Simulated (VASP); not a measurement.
Level of theory: LDA (Ceperley-Alder, Perdew-Zunger), VASP's LDA PAW potentials (set 64) (plane waves; VASP).

VASP ran on this input.

### KPOINTS
```
kpoints
0
gamma
 14 14 14
0 0 0
```

**POSCAR**
```
WSi2
1
   -1.5376036773     1.5376036773     3.7809095641
    1.5376036773    -1.5376036773     3.7809095641
    1.5376036773     1.5376036773    -3.7809095641
Si W
2 1
Direct
  0.6668434425   0.6668434425   0.0000000000
  0.3331565575   0.3331565575   0.0000000000
  0.0000000000   0.0000000000   0.0000000000
```

INCAR:
```
SYSTEM = WSi2
PREC = Accurate; ENCUT = 500; LREAL = .FALSE.
LASPH = .TRUE.
EDIFF = 1E-6; NELM = 100; ALGO = Normal
LMAXMIX = 6
ISMEAR = 1; SIGMA = 0.1
IBRION = 2; NSW = 40; ISIF = 3
EDIFFG = -0.02; PSTRESS = 300
LWAVE = .FALSE.; LCHARG = .FALSE.
```

POTCAR, in this order: Si W_sv (LDA.64 set). Program: vasp_std.

Unless said otherwise, spin-orbit coupling is left out, though it shifts the bands of the heavy elements here.

Task: What does the run give for the energy per atom (σ→0), pressure, band gap (on the k-mesh)?

Result: 
```json
{
 "energy per atom (σ→0)": "-9.010 eV/atom",
 "band gap (on the k-mesh)": "none (metal, semimetal or under 0.01 eV)",
 "pressure": "29.89 GPa"
}
```

File OSZICAR:
```
...
DAV:   6    -0.271513378755E+02    0.65522E+00   -0.28522E+00  8825   0.137E+01    0.128E+01
DAV:   7    -0.270477181705E+02    0.10362E+00   -0.15687E-01  8251   0.269E+00    0.481E+00
DAV:   8    -0.270298507380E+02    0.17867E-01   -0.25985E-02  9567   0.135E+00    0.283E-01
DAV:   9    -0.270293112290E+02    0.53951E-03   -0.84656E-04  8601   0.261E-01    0.153E-01
DAV:  10    -0.270291862357E+02    0.12499E-03   -0.21955E-04  9147   0.152E-01    0.435E-02
DAV:  11    -0.270291833097E+02    0.29260E-05   -0.21628E-05  9098   0.378E-02    0.154E-02
DAV:  12    -0.270291832777E+02    0.31991E-07   -0.70738E-07  5327   0.669E-03
   1 F= -.20334103E+02 E0= -.20333914E+02  d E =-.203341E+02
```

The compound is WSi2 in the MoSi2 type structure. It was relaxed first under an external pressure of 30 GPa. With PSTRESS set, F and E0 in the last line of OSZICAR include the pV term (an enthalpy); the energy per atom above leaves it out.
